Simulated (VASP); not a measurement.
Output of a VASP run:

File OUTCAR:
```
 ion  position               nearest neighbor table
   1  0.000  0.000  0.000-   2 2.38   3 2.38   2 2.38   3 2.38   3 2.38   3 2.38   2 2.38   2 2.38
                             3 2.38   3 2.38   2 2.38   2 2.38
   2  0.333  0.667  0.500-   3 1.73   3 1.73   3 1.73   1 2.38   1 2.38   1 2.38   1 2.38   1 2.38
                             1 2.38
   3  0.667  0.333  0.500-   2 1.73   2 1.73   2 1.73   1 2.38   1 2.38   1 2.38   1 2.38   1 2.38
                             1 2.38
  LATTYP: Found a hexagonal cell.
 ALAT       =     2.9931739919
 C/A-ratio  =     1.0929458614
 Subroutine PRICEL returns:
 Original cell was already a primitive cell.
 Subroutine GETGRP returns: Found 24 space group operations
The static configuration has the point symmetry D_6h.
The dynamic configuration has the point symmetry D_6h.
 Subroutine INISYM returns: Found 24 space group operations
 Subroutine IBZKPT returns following result:
 Found     80 irreducible k-points:

 Following reciprocal coordinates:
            Coordinates               Weight
  0.000000  0.000000  0.000000      1.000000
  0.090909  0.000000  0.000000      6.000000
  0.181818  0.000000  0.000000      6.000000
  0.272727  0.000000  0.000000      6.000000
  0.363636  0.000000  0.000000      6.000000
  0.454545  0.000000  0.000000      6.000000
  0.090909  0.090909  0.000000      6.000000
  0.181818  0.090909  0.000000     12.000000
  0.272727  0.090909  0.000000     12.000000
  0.363636  0.090909  0.000000     12.000000
  0.454545  0.090909  0.000000      6.000000
  0.181818  0.181818  0.000000      6.000000
  0.272727  0.181818  0.000000     12.000000
  0.363636  0.181818  0.000000     12.000000
  0.272727  0.272727  0.000000      6.000000
  0.363636  0.272727  0.000000      6.000000
  0.000000  0.000000  0.111111      2.000000
  0.090909  0.000000  0.111111     12.000000
  0.181818  0.000000  0.111111     12.000000
  0.272727  0.000000  0.111111     12.000000
  0.363636  0.000000  0.111111     12.000000
  0.454545  0.000000  0.111111     12.000000
  0.090909  0.090909  0.111111     12.000000
  0.181818  0.090909  0.111111     24.000000
  0.272727  0.090909  0.111111     24.000000
  0.363636  0.090909  0.111111     24.000000
  0.454545  0.090909  0.111111     12.000000
  0.181818  0.181818  0.111111     12.000000
  0.272727  0.181818  0.111111     24.000000
  0.363636  0.181818  0.111111     24.000000
  0.272727  0.272727  0.111111     12.000000
  0.363636  0.272727  0.111111     12.000000
  0.000000  0.000000  0.222222      2.000000
  0.090909  0.000000  0.222222     12.000000
  0.181818  0.000000  0.222222     12.000000
  0.272727  0.000000  0.222222     12.000000
  0.363636  0.000000  0.222222     12.000000
  0.454545  0.000000  0.222222     12.000000
  0.090909  0.090909  0.222222     12.000000
  0.181818  0.090909  0.222222     24.000000
   k-points           NKPTS =     80   k-points in BZ     NKDIM =     80   number of bands    NBANDS=      8
   number of dos      NEDOS =    301   number of ions     NIONS =      3
   total plane-waves  NPLWV =  13824
   dimension x,y,z NGX =    24 NGY =   24 NGZ =   24
   dimension x,y,z NGXF=    48 NGYF=   48 NGZF=   48
   ions per type =               1   2
   PREC   = accura    normal or accurate (medium, high low for compatibility)
   ISTART =      0    job   : 0-new  1-cont  2-samecut
   ICHARG =      2    charge: 1-file 2-atom 10-const
   ISPIN  =      1    spin polarized calculation?
   LNONCOLLINEAR =      F non collinear calculations
   LSORBIT =      F    spin-orbit coupling
   INIWAV =      1    electr: 0-lowe 1-rand  2-diag
   ENCUT  =  520.0 eV  38.22 Ry    6.18 a.u.   5.57  5.57  6.08*2*pi/ulx,y,z
   NELM   =    100;   NELMIN=  2; NELMDL= -5     # of ELM steps
   EDIFF  = 0.1E-05   stopping-criterion for ELM
   LREAL  =      F    real-space projection
   NLSPLINE    = F    spline interpolate recip. space projectors
   LMAXMIX     =    2 max onsite mixed and CHGCAR
...
```

OSZICAR:
```
       N       E                     dE             d eps       ncg     rms          rms(c)
DAV:   1     0.454047702618E+01    0.45405E+01   -0.38149E+03  1352   0.865E+02
DAV:   2    -0.193868038976E+02   -0.23927E+02   -0.22368E+02  1808   0.121E+02
DAV:   3    -0.196648052067E+02   -0.27800E+00   -0.27681E+00  1648   0.161E+01
DAV:   4    -0.196656932344E+02   -0.88803E-03   -0.88820E-03  2080   0.747E-01
DAV:   5    -0.196656936804E+02   -0.44601E-06   -0.44474E-06  1664   0.123E-02    0.551E+00
DAV:   6    -0.184038269261E+02    0.12619E+01   -0.27170E+00  1488   0.956E+00    0.260E+00
DAV:   7    -0.182123819442E+02    0.19144E+00   -0.91762E-01  1720   0.560E+00    0.867E-01
DAV:   8    -0.182080436969E+02    0.43382E-02   -0.16209E-02  1432   0.136E+00    0.205E-01
DAV:   9    -0.182077357512E+02    0.30795E-03   -0.16755E-03  1752   0.254E-01    0.677E-02
DAV:  10    -0.182077340679E+02    0.16833E-05   -0.29154E-05  1760   0.530E-02    0.245E-02
DAV:  11    -0.182077335290E+02    0.53887E-06   -0.24108E-06  1496   0.125E-02
   1 F= -.18207734E+02 E0= -.18207615E+02  d E =-.182077E+02
       N       E                     dE             d eps       ncg     rms          rms(c)
DAV:   1    -0.182086624465E+02   -0.92838E-03   -0.23527E-02  1824   0.134E+00    0.978E-02
DAV:   2    -0.182082170132E+02    0.44543E-03   -0.10751E-03  1672   0.235E-01    0.490E-02
DAV:   3    -0.182081245380E+02    0.92475E-04   -0.43870E-04  1656   0.131E-01    0.128E-02
DAV:   4    -0.182081219053E+02    0.26327E-05   -0.11991E-05  1536   0.301E-02    0.505E-03
DAV:   5    -0.182081216081E+02    0.29719E-06   -0.80091E-07  1088   0.665E-03
   2 F= -.18208122E+02 E0= -.18207937E+02  d E =-.388079E-03
       N       E                     dE             d eps       ncg     rms          rms(c)
DAV:   1    -0.182083406827E+02   -0.21878E-03   -0.29486E-03  1800   0.475E-01    0.352E-02
DAV:   2    -0.182082853209E+02    0.55362E-04   -0.13341E-04  1672   0.830E-02    0.180E-02
DAV:   3    -0.182082738801E+02    0.11441E-04   -0.55366E-05  1672   0.465E-02    0.468E-03
DAV:   4    -0.182082736726E+02    0.20753E-06   -0.15545E-06  1224   0.108E-02
   3 F= -.18208274E+02 E0= -.18208118E+02  d E =-.540144E-03
```

### OUTCAR
```
------------------------ aborting loop because EDIFF is reached ----------------------------------------
  FORCE on cell =-STRESS in cart. coord.  units (eV):
  Direction    XX          YY          ZZ          XY          YZ          ZX
  --------------------------------------------------------------------------------------
  Total       -0.0427142     -0.0427142     -0.0335463      0.0000000      0.0000000      0.0000000
  in kB       -2.6975835     -2.6975826     -2.1185892      0.0000000      0.0000000      0.0000000
  external PRESSURE =      -2.5045851 kB  Pullay stress =       0.0000000 kB
  volume of cell :       25.37
      direct lattice vectors                 reciprocal lattice vectors
     1.498400475 -2.595305294  0.000000000     0.333689163 -0.192655562  0.000000000
     1.498400475  2.595305294  0.000000000     0.333689163  0.192655562  0.000000000
    -0.000000000 -0.000000000  3.261833161    -0.000000000 -0.000000000  0.306576073
 POSITION                                       TOTAL-FORCE (eV/Angst)
 -----------------------------------------------------------------------------------
      0.00000      0.00000      0.00000         0.000000      0.000000      0.000000
      1.49840      0.86510      1.63092         0.000000     -0.000000      0.000000
      1.49840     -0.86510      1.63092        -0.000000      0.000000      0.000000
 -----------------------------------------------------------------------------------
    total drift:                                0.000000     -0.000000      0.000000
  FREE ENERGIE OF THE ION-ELECTRON SYSTEM (eV)
  ---------------------------------------------------
  free  energy   TOTEN  =       -18.2082736726 eV

  energy  without entropy=      -18.2078056934  energy(sigma->0) =      -18.20811768

 reached required accuracy - stopping structural energy minimisation
```
(Selected blocks of OUTCAR.)

### POSCAR
```
AlB2
1
    1.4965871941    -2.5921646005    -0.0000000000
    1.4965871941     2.5921646005     0.0000000000
   -0.0000000000    -0.0000000000     3.2713771269
Al B
1 2
Direct
  0.0000000000   0.0000000000   0.0000000000
  0.3333330000   0.6666670000   0.5000000000
  0.6666670000   0.3333330000   0.5000000000
```

Q: Write an INCAR and KPOINTS that could have produced this output.

A: This is not unique; one that fits is the input of the run itself, AM05 GGA, plane waves, VASP's PBE PAW potentials (set 64).

**INCAR**
```
! general
SYSTEM = AlB2
PREC   = Accurate
ENCUT  = 520
LREAL  = .FALSE.
LASPH  = .TRUE.

! electronic loop
EDIFF  = 1E-6
NELM   = 100
ALGO   = Normal

! smearing
ISMEAR = 1
SIGMA  = 0.1

! functional
GGA    = AM

! ions
IBRION = 2
NSW    = 60
ISIF   = 3
EDIFFG = -0.02

! output
LWAVE  = .FALSE.
LCHARG = .FALSE.
```

File KPOINTS:
```
kpoints
0
G
 11 11 9
0 0 0
```

POTCAR, in this order: Al B (PBE.64 set). Program: vasp_std.

The compound is AlB2 in the AlB2 type structure. This run relaxes it. Symmetry was kept, so distortions that lower it aren't found. The start is the result of an earlier pass. The electron count is odd and the run is not spin-polarised, which forces a metal.
